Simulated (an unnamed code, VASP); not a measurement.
# Cross-check of GeSe2 between VASP and the unnamed code

Wanted: the spread between two codes on one cell, functional and k mesh. The cell is taken from a series of runs on this material, whose earlier steps may have relaxed, scaled, displaced or heated it; both programs get it as it stands.

Calculated with the unnamed code; plane waves, with VASP 6.6.1 beside it; HSE06.

### 1. The structure

The cell holds 3 atoms: 1 Ge and 2 Se. Cell: a = 3.531 Å, b = 3.531 Å, c = 29.200 Å, α = 90.0°, β = 90.0°, γ = 120.0°. Vacuum lies along c.

### 2. VASP: single point, HSE06

A single point takes one fixed geometry, so differences don't come from the geometry; what else differs is listed under the comparison.

Lines of VASP's logs that name or quote its potential files are left out.

The run reads the wave functions of an earlier VASP run, which isn't shown here.

INCAR reads:

```
SYSTEM = GeSe2
PREC = Accurate
ENCUT = 410
EDIFF = 1E-06
NELM = 100
ISMEAR = -1
SIGMA = 0.03
LREAL = .FALSE.
ALGO = Normal
LHFCALC = .TRUE.
AEXX = 0.25
GGA = PE
HFSCREEN = 0.208
LASPH = .TRUE.
NBANDS = 19
PRECFOCK = Fast
LORBIT = 11
LWAVE = .FALSE.
LCHARG = .FALSE.
NCORE = 8
ISIF = 2
LDIPOL = .TRUE.
IDIPOL = 3
DIPOL = 0.5 0.5 0.5
LVHAR = .TRUE.
```

POSCAR reads:

```
GeSe2
1.0
    3.5305166605      0.0000000000      0.0000000000
   -1.7652583302      3.0575171164      0.0000000000
    0.0000000000      0.0000000000     29.2000000000
Ge Se
1 2
Direct
    0.0000000000      0.0000000000      0.5000000000
    0.3333333333      0.6666666667      0.5515487269
    0.6666666667      0.3333333333      0.4484512731
```

KPOINTS reads:

```
Automatic mesh
0
Gamma
3 3 1
0 0 0
```

PAW data sets: Ge_d and Se (PBE family, release 64).

Launch:

```
> mpirun -np 8 vasp_std
```

Numbers of over 12 decimals in the logs are rounded to 6 here.

Log:

```text
[banner, memory and clock lines left out]
running    8 mpi-ranks, on    1 nodes
 distrk:  each k-point on    8 cores,    1 groups
 distr:  one band on    8 cores,    1 groups

 POSCAR found type information on POSCAR GeSe
 POSCAR found :  2 types and       3 ions
|                                                                             |
|           W    W    AA    RRRRR   N    N  II  N    N   GGGG   !!!           |
|           W    W   A  A   R    R  NN   N  II  NN   N  G    G  !!!           |
|           W    W  A    A  R    R  N N  N  II  N N  N  G       !!!           |
|           W WW W  AAAAAA  RRRRR   N  N N  II  N  N N  G  GGG   !            |
|           WW  WW  A    A  R   R   N   NN  II  N   NN  G    G                |
|           W    W  A    A  R    R  N    N  II  N    N   GGGG   !!!           |
|                                                                             |
|     For optimal performance we recommend to set                             |
|       NCORE = 2 up to number-of-cores-per-socket                            |
|     NCORE specifies how many cores store one orbital (NPAR=cpu/NCORE).      |
|     This setting can greatly improve the performance of VASP for DFT.       |
|     The default, NCORE=1 might be grossly inefficient on modern             |
|     multi-core architectures or massively parallel machines. Do your        |
|     Unfortunately you need to use the default for GW and RPA                |
|     calculations (for HF NCORE is supported but not extensively tested      |
|     yet).                                                                   |
|                                                                             |

 LDA part: xc-table for (Slater+PW92), standard interpolation
 found WAVECAR, reading the header
 POSCAR, INCAR and KPOINTS ok, starting setup
 FFT: planning ... GRIDC
 FFT: planning ... GRID_SOFT
 FFT: planning ... GRID
 reading WAVECAR
 the WAVECAR file was read successfully
 initial charge from wavefunction
 entering main loop
       N       E                     dE             d eps       ncg     rms          rms(c)
DAV:   1    -0.139523606083E+02   -0.13952E+02   -0.92835E-01   150   0.143E+01    0.220E+00
DAV:   2    -0.139577224050E+02   -0.53618E-02   -0.48009E-02   120   0.178E+00    0.147E+00
DAV:   3    -0.139541189684E+02    0.36034E-02   -0.44669E-03   142   0.693E-01    0.882E-01
DAV:   4    -0.139532402171E+02    0.87875E-03   -0.11562E-03   140   0.359E-01    0.495E-01
DAV:   5    -0.139529777433E+02    0.26247E-03   -0.22901E-04   133   0.186E-01    0.276E-01
DAV:   6    -0.139528904893E+02    0.87254E-04   -0.69087E-05   145   0.959E-02    0.148E-01
DAV:   7    -0.139528671872E+02    0.23302E-04   -0.22259E-05   153   0.406E-02    0.797E-02
DAV:   8    -0.139528616582E+02    0.55290E-05   -0.45974E-06   145   0.164E-02    0.440E-02
DAV:   9    -0.139528617834E+02   -0.12526E-06   -0.12119E-06   126   0.833E-03
   1 F= -.13952862E+02 E0= -.13952862E+02  d E =-.588674E-10
```

From OUTCAR (step 2):

```text
ion  position               nearest neighbor table
   1  0.000  0.000  0.500-   2 2.53   3 2.53   2 2.53   3 2.53   3 2.53   2 2.53
   2  0.333  0.667  0.552-   1 2.53   1 2.53   1 2.53
   3  0.667  0.333  0.448-   1 2.53   1 2.53   1 2.53

  LATTYP: Found a hexagonal cell.
 ALAT       =     3.5305166605
 C/A-ratio  =     8.2707441454

 Subroutine GETGRP returns: Found 12 space group operations
 (whereof 12 operations were pure point group operations)

The static configuration has the point symmetry D_3d.

 Found      3 irreducible k-points:

   k-points           NKPTS =      3   k-points in BZ     NKDIM =      9   number of bands    NBANDS=     19

   dimension x,y,z NGX =    24 NGY =   24 NGZ =  196
   dimension x,y,z NGXF=    48 NGYF=   48 NGZF=  392

   ENCUT  =  410.0 eV  30.13 Ry    5.49 a.u.   5.83  5.83 48.21*2*pi/ulx,y,z

   NELECT =      26.0000    total number of electrons

 k-points in reciprocal lattice and weights: Automatic mesh
   0.00000000  0.00000000  0.00000000       0.111
   0.33333333 -0.00000000  0.00000000       0.667
   0.33333333  0.33333333  0.00000000       0.222

  exchange ACFDT corr.  =         0.00000000  see jH, gK, PRB 81, 115126

 dipolmoment           0.000000      0.000000     -0.000000 electrons x Angstroem

 average (electrostatic) potential at core
       1 -76.2368       2 -57.5296       3 -57.5296

 E-fermi :  -3.2803

 k-point     1 :       0.0000    0.0000    0.0000
  band No.  band energies     occupation
    ...
      9      -5.8557      2.00000
     10      -4.5187      2.00000
     11      -4.5187      2.00000
     12      -3.9631      2.00000
     13      -3.9631      2.00000
     14      -1.4916      0.00000
     15       0.5079      0.00000
     16       1.2941      0.00000
     17       1.2942      0.00000
     18       1.7936      0.00000
    ...

 k-point     2 :       0.3333   -0.0000    0.0000
  band No.  band energies     occupation
    ...
      9      -9.1412      2.00000
     10      -7.2418      2.00000
     11      -6.5952      2.00000
     12      -5.1966      2.00000
     13      -4.2278      2.00000
     14      -2.5363      0.00000
     15       1.3356      0.00000
     16       1.8885      0.00000
     17       2.6859      0.00000
     18       3.0718      0.00000
    ...

 k-point     3 :       0.3333    0.3333    0.0000
  band No.  band energies     occupation
    ...
      9      -8.9354      2.00000
     10      -8.9354      2.00000
     11      -8.6295      2.00000
     12      -5.3202      2.00000
     13      -5.3202      2.00000
     14      -1.9357      0.00000
     15       2.1685      0.00000
     16       2.1685      0.00000
     17       3.3863      0.00000
     18       5.7245      0.00000
    ...

  Total        2.9594393      2.9594393     -1.6412416      0.0000000      0.0000000     -0.0000000
  in kB       15.0428458     15.0428458     -8.3424399      0.0000000      0.0000000     -0.0000000
  external PRESSURE =       7.2477506 kB  Pullay stress =       0.0000000 kB

  energy-cutoff  :      410.00
  volume of cell :      315.20
      direct lattice vectors                 reciprocal lattice vectors
     3.530516661  0.000000000  0.000000000     0.283244663  0.163531382  0.000000000
    -1.765258330  3.057517116  0.000000000     0.000000000  0.327062764  0.000000000
     0.000000000  0.000000000 29.200000000     0.000000000  0.000000000  0.034246575

 POSITION                                       TOTAL-FORCE (eV/Angst)
 -----------------------------------------------------------------------------------
      0.00000      0.00000     14.60000        -0.000000      0.000000      0.000000
     -0.00000      2.03834     16.10522        -0.000000      0.000000     -0.532281
      1.76526      1.01917     13.09478         0.000000      0.000000      0.532281
 -----------------------------------------------------------------------------------
    total drift:                                0.000003      0.000004     -0.000004

  FREE ENERGIE OF THE ION-ELECTRON SYSTEM (eV)
  ---------------------------------------------------
  free  energy   TOTEN  =       -13.9528617834 eV

  energy  without entropy=      -13.9528617834  energy(sigma->0) =      -13.95286178

 vacuum level on the upper side and lower side of the slab         2.020         2.020

 total charge
# of ion       s       p       d       tot
------------------------------------------
    1        1.003   1.070  10.149  12.222
    2        1.487   2.401   0.035   3.923
    3        1.487   2.401   0.035   3.923
--------------------------------------------------
tot          3.977   5.872  10.219  20.067
```

The k-mesh is coarse for exact exchange; levels may shift by about 0.1 eV on a finer one.

### 3. The unnamed code: single point, HSE06

The unnamed code runs on its PAW soft_1 files.

The same cell, functional, mesh and smearing now go to the unnamed code, which takes its cutoff from its data sets.

input.yaml reads:

```yaml
crystal:
  lattice:
    - [3.5305166605, 0.0, 0.0]
    - [-1.7652583302, 3.0575171164, 0.0]
    - [0.0, 0.0, 29.2]
  atoms:
    - { symbol: Ge, position: [0.0, 0.0, 0.5] }
    - { symbol: Se, position: [0.3333333333, 0.6666666667, 0.5515487269] }
    - { symbol: Se, position: [0.6666666667, 0.3333333333, 0.4484512731] }
  periodic: [true, true, false]
kpoints:
  mp_grid: { grid: [3, 3, 1] }
hamiltonian:
  xc: hse06
  pseudopotentials: { kind: paw, paw: { folder: soft_1 } }
scf:
  occupations: { method: fermi_dirac, width: 0.03 }
  n_extra_bands: 5
output:
  eigenvalues: true
```

Launch:

```
> dft run input.yaml --threads 4 --pin off --max-ram 17510MiB --backend cpu --events-out ev --progress --plain --runs-dir out
```

Log:

```text
scf.n_extra_bands = 5 over 23 filled bands (N_el = 46.0): the run solves 28 bands
exact exchange: scf.exx.singularity resolves to wigner_seitz, which cuts the screened interaction at the faces of the exchange supercell's Wigner-Seitz cell, so that each pair interacts once, at the shortest of its separations (the periodic images that this leaves out come, for a point-like exchange hole, to about 0.004 eV on a filled level). The cut falls within the interaction's reach, and what an exchange supercel [...]
Engine: dft, aarch64-unknown-linux-gnu
Pseudopotentials: kind: paw
Pseudopotential: Ge, paw, valence charge 14, recommended cutoff 420 eV (normal), soft_1/Ge.paw
Pseudopotential: Se, paw, valence charge 16, recommended cutoff 420 eV (normal), soft_1/Se.paw
Functional definition: HSE06
  parameter a = 0.25
  parameter omega = 0.11/bohr
  exchange = pbe_x - a*pbe_x_sr(omega) + a*exact_x_sr(omega)
  correlation = pbe_c
Crystal: 3 atoms, lattice volume = 315.203 Å³
Basis set: ecut = 420 eV, 6091 PW (Γ)
Bands: 28, of which v1, the nominal top of the filled ones, is band 23 counted from 1 (22 counted from 0)
Symmetry: 12 space group operations
Space group: P-3m1 (ITA 164), of the structure as read, at distance tolerance 6.8e-5 Å
k-points: 3 of 9
Non-local potential: Ge, projectors of the file, l = 0: 2, l = 1: 2, l = 2: 3, l = 3: 1
Non-local potential: Se, projectors of the file, l = 0: 2, l = 1: 2, l = 2: 3, l = 3: 1
PAW form: soft (Blöchl's): semilocal exchange-correlation on the pseudo side does not see the compensation charge
PAW frozen core: Ge, regenerated for the run's functional, and the local potential with it (the file was generated under x = pbe(κ = 0.804, μ = 0.219515), c = pbe(β = 0.066725))
PAW frozen core: Se, regenerated for the run's functional, and the local potential with it (the file was generated under x = pbe(κ = 0.804, μ = 0.219515), c = pbe(β = 0.066725))
PAW one-centre angular grid: Ge, 590 points (default); XC on 64 Gauss nodes
PAW one-centre angular grid: Se, 590 points (default); XC on 64 Gauss nodes
Initial density: superposition of atomic densities (neutral atoms: chi_scale 0, normalization atom)
Initial wavefunctions: pseudopotential atomic-orbital guess
Functional: x = pbe(κ = 0.804, μ = 0.219515), c = pbe(β = 0.066725), warm-up for x = pbe(κ = 0.804, μ = 0.219515) + 0.25 (exact − pbe) at short range (hse, ω = 0.207870 Å⁻¹), c = pbe(β = 0.066725); HSE06 as pw.x's `hse` composes it (authors' and Libxc's form: `xc: wpbeh`)
iter 1 solved again at ethr=1.80e-3 eV; its pass at ethr=1.00e-1 eV (dr2=8.29e-1 eV) is discarded
SCF iter   1: F=—  HF=-15232.893263 eV  |F-HF|=—  |Δ(HF+E_count)|=         —  Δρ=1.74e-2  dr2=8.12e-1  ethr=1.80e-3  ⟨swp⟩=8.0  Hψ=466  notcnv=0
preconditioner: auto → none  [insulator: Δε(μ)=0.882 eV  Ē_g=10.321 eV  σ=0.030 eV  W_gap=1.00  n_scr=18 (ndim 8)  ℏωp=8.4 eV  f_vac=0.765  D(μ)=0.00/eV (n_scr^D=0)]
SCF iter   2: F=—  HF=-15232.737940 eV  |F-HF|=—  |Δ(HF+E_count)|=   1.55e-1  Δρ=7.64e-3  dr2=1.36e-1  ethr=1.77e-3  ⟨swp⟩=4.3  Hψ=209  notcnv=0  defer=1
SCF iter   3: F=—  HF=-15232.746303 eV  |F-HF|=—  |Δ(HF+E_count)|=   8.36e-3  Δρ=4.01e-3  dr2=8.59e-2  ethr=2.95e-4  ⟨swp⟩=5.7  Hψ=232  notcnv=0  defer=5
SCF iter   4: F=—  HF=-15232.733500 eV  |F-HF|=—  |Δ(HF+E_count)|=   1.28e-2  Δρ=1.45e-3  dr2=8.75e-3  ethr=1.87e-4  ⟨swp⟩=5.7  Hψ=229  notcnv=0
iter 5 solved again at ethr=2.60e-7 eV; its pass at ethr=1.90e-5 eV (dr2=1.20e-4 eV) is discarded
SCF iter   5: F=—  HF=-15232.733094 eV  |F-HF|=—  |Δ(HF+E_count)|=   4.07e-4  Δρ=3.14e-4  dr2=1.41e-4  ethr=2.60e-7  ⟨swp⟩=4.0  Hψ=424  notcnv=0
SCF iter   6: F=-15232.733161 eV  HF=-15232.733161 eV  |F-HF|=4.78e-7  |Δ(HF+E_count)|=   6.69e-5  Δρ=5.36e-5  dr2=4.56e-6  ethr=2.60e-7  ⟨swp⟩=3.0  Hψ=164  notcnv=0
SCF 1 stopped early in 6 iterations: F = -15232.733161 eV  dr2 = 4.56e-6
  greatest PAW one-centre occupation: 1.000 electrons in one spin orbital (limit 2), on the Se atom at site 2 (counted from 0), in its partial waves of l = 2
Initial density: handed on by an earlier stage of this run
Initial wavefunctions: those handed on with the density
Functional: x = pbe(κ = 0.804, μ = 0.219515) + 0.25 (exact − pbe) at short range (hse, ω = 0.207870 Å⁻¹), c = pbe(β = 0.066725); HSE06 as pw.x's `hse` composes it (authors' and Libxc's form: `xc: wpbeh`)
Exchange kernel: α = 0.2500, screened, ω = 0.2079 Å⁻¹, Wigner–Seitz truncation, v(0) = 949.6081 eV·Å³, q-mesh 3×3×1, nearest image of the exchange supercell L = 10.59 Å, pair-density grid 15×15×120, without the augmentation charges, whose exchange is taken in its separable form by FFT convolution over the k-point mesh (sized by the pseudopotential files, 24×24×200 at the most), smooth part of the exact exchange by density-matrix convolution
Frozen-core exchange: fock
SCF iter   1: F=—  HF=-15236.593812 eV  |F-HF|=—  |Δ(HF+E_count)|=         —  Δρ=3.60e-3  dr2=2.58e-2  ethr=9.92e-8  ⟨swp⟩=18.0  Hψ=515  notcnv=1
preconditioner: auto → none  [insulator: Δε(μ)=1.390 eV  Ē_g=11.507 eV  σ=0.030 eV  W_gap=1.00  n_scr=18 (ndim 8)  ℏωp=8.4 eV  f_vac=0.770  D(μ)=0.00/eV (n_scr^D=0)]
SCF iter   2: F=—  HF=-15236.574057 eV  |F-HF|=—  |Δ(HF+E_count)|=   1.98e-2  Δρ=9.85e-4  dr2=2.98e-3  ethr=9.92e-8  ⟨swp⟩=5.0  Hψ=343  notcnv=0
SCF iter   3: F=—  HF=-15236.586097 eV  |F-HF|=—  |Δ(HF+E_count)|=   1.20e-2  Δρ=6.85e-4  dr2=8.71e-4  ethr=9.92e-8  ⟨swp⟩=5.0  Hψ=327  notcnv=0
SCF iter   4: F=—  HF=-15236.585801 eV  |F-HF|=—  |Δ(HF+E_count)|=   2.96e-4  Δρ=1.43e-4  dr2=5.57e-5  ethr=9.92e-8  ⟨swp⟩=4.0  Hψ=227  notcnv=0
SCF iter   5: F=-15236.585951 eV  HF=-15236.585954 eV  |F-HF|=2.83e-6  |Δ(HF+E_count)|=   1.53e-4  Δρ=5.35e-5  dr2=5.94e-6  ethr=8.92e-8  ⟨swp⟩=4.3  Hψ=205  notcnv=0
SCF 2 stopped early in 5 iterations: F = -15236.585951 eV  dr2 = 5.94e-6
hybrid outer 1: dexx = +1.457e-2 eV, tail = 1.61e-4 eV
Exchange kernel: α = 0.2500, screened, ω = 0.2079 Å⁻¹, Wigner–Seitz truncation, v(0) = 949.6081 eV·Å³, q-mesh 3×3×1, nearest image of the exchange supercell L = 10.59 Å, pair-density grid 15×15×120, without the augmentation charges, whose exchange is taken in its separable form by FFT convolution over the k-point mesh (sized by the pseudopotential files, 24×24×200 at the most), smooth part of the exact exchange by density-matrix convolution
Frozen-core exchange: fock
SCF iter   1: F=—  HF=-15236.586330 eV  |F-HF|=—  |Δ(HF+E_count)|=         —  Δρ=3.38e-5  dr2=4.75e-6  ethr=1.75e-6  ⟨swp⟩=5.0  Hψ=186  notcnv=0
preconditioner: auto → none  [insulator: Δε(μ)=1.399 eV  Ē_g=11.514 eV  σ=0.030 eV  W_gap=1.00  n_scr=18 (ndim 8)  ℏωp=8.4 eV  f_vac=0.770  D(μ)=0.00/eV (n_scr^D=0)]
SCF iter   2: F=—  HF=-15236.586331 eV  |F-HF|=—  |Δ(HF+E_count)|=   1.70e-6  Δρ=1.57e-5  dr2=5.15e-7  ethr=8.19e-9  ⟨swp⟩=4.0  Hψ=267  notcnv=0
SCF iter   3: F=—  HF=-15236.586332 eV  |F-HF|=—  |Δ(HF+E_count)|=   6.68e-7  Δρ=9.06e-6  dr2=1.66e-7  ethr=8.77e-10  ⟨swp⟩=4.0  Hψ=208  notcnv=0
iter 4 solved again at ethr=2.61e-11 eV; its pass at ethr=3.24e-10 eV (dr2=1.20e-8 eV) is discarded
SCF iter   4: F=-15236.586332 eV  HF=-15236.586332 eV  |F-HF|=1.85e-9  |Δ(HF+E_count)|=   3.66e-8  Δρ=2.93e-6  dr2=1.28e-8  ethr=2.61e-11  ⟨swp⟩=5.0  Hψ=382  notcnv=0  defer=2
SCF 3 converged in 4 iterations: F = -15236.586332 eV  dr2 = 1.28e-8
hybrid outer 2: dexx = +1.019e-6 eV, tail = 7.98e-8 eV, Δε = 8.14e-3 eV (about 3.89e-4 eV left of the loop's levels)
hybrid SCF converged: 2 outer / 9 inner (+6 warm-up), last move |dexx| = 1.02e-6 eV, tail = 7.98e-8 eV
Stability not checked: this state was not tested for a lower state beside it, because the functional holds exact exchange (a hybrid, or Hartree-Fock), whose exchange loop this test does not read (fock_operator; see scf.lower_state_search)
Free energy (F): -15236.586332 eV
Frozen-core exchange: fock
Harris-Foulkes:  -15236.586332 eV  (|F-HF|=1.85e-9)
Internal energy: -15236.586332 eV  (E = F + TS)
E sigma→0 (E₀):  -15236.586332 eV
Fermi energy:    -5.285892 eV
--- Per-component energies (eV) ---
  E_band       = -1668.845034
  E_kinetic    = 315.274231
  E_local      = -109258.066063  (includes V_loc(G=0)·N_el)
  E_nonlocal   = -491.067795
  E_hartree    = 54410.963159
  E_xc         = -195.349286
  E_vxc        = -197.535054  (∫ρ·V_xc dr)
  E_exx        = -191.251896  (= α·E_x^exact, valence–valence)
  E_paw        = -6132.130796  (= ΣΔE_a)
  E_vpaw       = -476.863414  (= ΣTr[D̂ρ^β])
  E_aug_tail   = -0.000758  (compensation charges beyond the density's cutoff)
  E_ewald      = 46307.550181
  E_core_change = -2.507310  (= ΣΔE_core)
  E_smearing   = -0.000000  (= −TS)
  E_closure    = -0.000000  (closes the sum)
  Σ components = -15236.586332   (vs F -15236.586332, Δ=-1.82e-12)
--- Band table (eV) ---
  k-point 0: bands = [... 19 lower, -6.5283, -6.5283, -5.9690, -5.9690, -3.5151, -1.5218, -0.7350, -0.7350, ... 1 higher]
  k-point 1: bands = [... 19 lower, -9.2668, -8.6098, -7.2166, -6.2385, -4.5698, -0.6941, -0.1481, 0.6612, ... 1 higher]
  k-point 2: bands = [... 19 lower, -10.9570, -10.6576, -7.3392, -7.3392, -3.9684, 0.1418, 0.1418, 1.3550, ... 1 higher]
  the weakly bound empty levels are not read free of the cell's end (exact_exchange)
```

Elapsed: 16 s, on 4 threads of Arm Neoverse N1, shared host; peak memory 1.8 GiB.

Reading the cycles: dr2 is the Hartree energy of the density residual (eV), the measure of convergence; HF is the Harris–Foulkes estimate of the energy, which meets the free energy F at convergence.

### 4. Differences

Known differences besides the potentials themselves: exact exchange at q = 0 is treated differently, which shows on coarse meshes; VASP keeps PBE cores, the unnamed code makes them for the functional; the unnamed code cuts the interaction across the vacuum, VASP repeats the sheet with a dipole correction (LDIPOL); the data sets hold 46 valence electrons in the unnamed code (on its PAW soft_1 files) and 26 in VASP; the cutoff is 420 eV in the unnamed code and 410 eV in VASP; VASP takes a coarser grid for exact exchange (PRECFOCK = Fast). Total energies have different zeros and are not compared.

The two programs side by side:

```
              quantity  unnamed  VASP  difference
gap on the k mesh (eV)   1.399  1.427      -0.028
```

A gap on the mesh is an upper bound, since the band edges may lie between its points. Where the cell holds vacuum, a pressure given here is an average over it and none of the material.

### 5. Results

```json
{"difference in gap on the k mesh (single point, HSE06)": "-0.028 eV"}
```

What this shows: The difference in gap on the k mesh is -0.028 eV (single point, HSE06), within the 0.08 eV picked in this series as the mark of a large difference. The data sets hold unlike numbers of valence electrons (46 in the unnamed code and 26 in VASP), so part of the differences may come from the potentials. How closely two codes agree says nothing of how well the functional describes the real material.

[Lines on the potential files, build, host, timing and source positions are cut from VASP's logs without a mark.]

[Logs are printed without paths, hosts, clocks, repeated set-up lines and the standing remarks that a program may print on its own settings, such as how far it seeks lower states.]

[Hosts, paths, dates, database ids (printed as entryN), source tags and the programs' standing remarks are cut or masked in the printed files.]

[VASP runs that did not converge can be left out without a line of their own.]
